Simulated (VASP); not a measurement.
All values below come from PBE GGA, VASP's PBE PAW potentials (set 64) (plane waves; VASP).

A VASP calculation is set up with these files.

### POSCAR
```
Gd
3.6484420
  0.4876434928  -0.8730427947   0.0000000000
  0.4876434928   0.8730427947   0.0000000000
  0.0000000000   0.0000000000   1.5492637679
Gd
2
Cart
  0.4876434928   0.2910148469   0.3873159420
  0.4993625412  -0.2910148469   1.1619478259
```

KPOINTS:
```
K-points
0
G
  11 11 6
```

### INCAR
```
! general
SYSTEM   =  Gd
PREC     =  Accurate
ENCUT    =  450   ! plane-wave cut-off (eV)
LREAL    =  .False.
LASPH    =  .True.

! electronic loop
EDIFF    =  1E-6
NELM     =  100   ! most electronic steps
ALGO     =  Normal
LMAXMIX  =  6   ! l cut-off of mixed one-centre charges

! smearing
ISMEAR   =  1   ! Methfessel-Paxton
SIGMA    =  0.1

! functional
GGA      =  PE   ! PBE

! ions
ISIF     =  2

! output
LWAVE    =  .False.
LCHARG   =  .False.
```

POTCAR, in this order: Gd_3 (PBE.64 set). Program: vasp_std.

What VASP printed:

File OUTCAR:
```
 ion  position               nearest neighbor table
   1  0.333  0.667  0.250-   2 3.48   2 3.48   2 3.53   2 3.53   2 3.54   2 3.54
   2  0.679  0.345  0.750-   1 3.48   1 3.48   1 3.53   1 3.53   1 3.54   1 3.54
  LATTYP: Found a base centered orthorhombic cell.
 ALAT       =     3.5582780000
 B/A-ratio  =     1.7903300417
 C/A-ratio  =     1.5885209081
 Subroutine PRICEL returns:
 Original cell was already a primitive cell.
 Subroutine GETGRP returns: Found  4 space group operations
The static configuration has the point symmetry C_1 .
 The point group associated with its full space group is C_2h.
The dynamic configuration has the point symmetry C_1 .
 Subroutine INISYM returns: Found  4 space group operations
 Subroutine IBZKPT returns following result:
 Found    244 irreducible k-points:

 Following reciprocal coordinates:
            Coordinates               Weight
  0.000000  0.000000  0.000000      1.000000
  0.090909  0.000000  0.000000      2.000000
  0.000000  0.090909  0.000000      2.000000
  0.181818  0.000000  0.000000      2.000000
  0.000000  0.181818  0.000000      2.000000
  0.272727  0.000000  0.000000      2.000000
  0.000000  0.272727  0.000000      2.000000
  0.363636  0.000000  0.000000      2.000000
  0.000000  0.363636  0.000000      2.000000
  0.454545 -0.000000  0.000000      2.000000
 -0.000000  0.454545  0.000000      2.000000
  0.090909  0.090909  0.000000      2.000000
  0.181818  0.090909  0.000000      2.000000
  0.090909  0.181818  0.000000      2.000000
  0.272727  0.090909  0.000000      2.000000
  0.090909  0.272727  0.000000      2.000000
  0.363636  0.090909  0.000000      2.000000
  0.090909  0.363636  0.000000      2.000000
  0.454545  0.090909  0.000000      2.000000
  0.090909  0.454545  0.000000      2.000000
 -0.454545  0.090909  0.000000      2.000000
...
```

File OSZICAR:
```
       N       E                     dE             d eps       ncg     rms          rms(c)
DAV:   1     0.364622344565E+02    0.36462E+02   -0.83371E+03  6352   0.110E+03
DAV:   2    -0.751039030128E+01   -0.43973E+02   -0.42968E+02  7189   0.222E+02
DAV:   3    -0.911137122340E+01   -0.16010E+01   -0.14852E+01  8568   0.261E+01
DAV:   4    -0.914044323041E+01   -0.29072E-01   -0.28952E-01  7535   0.365E+00
DAV:   5    -0.914133474076E+01   -0.89151E-03   -0.89119E-03  9375   0.472E-01    0.232E+01
DAV:   6    -0.914319059844E+01   -0.18559E-02   -0.21033E-02  7004   0.118E+00    0.139E+01
DAV:   7    -0.915211633228E+01   -0.89257E-02   -0.38066E-02  6884   0.158E+00    0.211E-01
DAV:   8    -0.915180203997E+01    0.31429E-03   -0.21625E-03  7302   0.349E-01    0.605E-02
DAV:   9    -0.915180945211E+01   -0.74121E-05   -0.21408E-04  7839   0.108E-01    0.359E-02
DAV:  10    -0.915180411566E+01    0.53364E-05   -0.26882E-05  7406   0.369E-02    0.361E-02
DAV:  11    -0.915180584887E+01   -0.17332E-05   -0.39781E-06  7009   0.145E-02    0.368E-03
DAV:  12    -0.915180590408E+01   -0.55212E-07   -0.18011E-07  3677   0.324E-03
   1 F= -.91518059E+01 E0= -.91517200E+01  d E =-.257848E-03
```

### OUTCAR
```
------------------------ aborting loop because EDIFF is reached ----------------------------------------
  FORCE on cell =-STRESS in cart. coord.  units (eV):
  Direction    XX          YY          ZZ          XY          YZ          ZX
  --------------------------------------------------------------------------------------
  Total        0.8406537      0.0327236      0.5456579     -0.0551993      0.0000000      0.0000000
  in kB       21.0238395      0.8183816     13.6463139     -1.3804759      0.0000000      0.0000000
  external PRESSURE =      11.8295117 kB  Pullay stress =       0.0000000 kB
  volume of cell :       64.06
      direct lattice vectors                 reciprocal lattice vectors
     1.779139000 -3.185246000  0.000000000     0.281034815 -0.156973747  0.000000000
     1.779139000  3.185246000  0.000000000     0.281034815  0.156973747  0.000000000
     0.000000000  0.000000000  5.652399000     0.000000000  0.000000000  0.176916032
 POSITION                                       TOTAL-FORCE (eV/Angst)
 -----------------------------------------------------------------------------------
      1.77914      1.06175      1.41310         0.039116     -0.040313      0.000000
      1.82190     -1.06175      4.23930        -0.039116      0.040313     -0.000000
 -----------------------------------------------------------------------------------
    total drift:                               -0.000001     -0.000001     -0.000000
  FREE ENERGIE OF THE ION-ELECTRON SYSTEM (eV)
  ---------------------------------------------------
  free  energy   TOTEN  =        -9.1518059041 eV

  energy  without entropy=       -9.1515480557  energy(sigma->0) =       -9.15171995
```
(Selected blocks of OUTCAR.)

The 4f electrons are frozen in the core of the lanthanide potential, so the 4f levels and their magnetism are missing. The run is also not spin-polarised, though real Gd is a ferromagnetic metal at low temperature.

The crystal is Gd in a distorted hcp structure: the cell is strained away from hexagonal symmetry, and atoms are displaced from their ideal sites. The cell was not relaxed at this level. The run is one of a series of settings (ENCUT = 450 against the base run), some of them coarse on purpose.
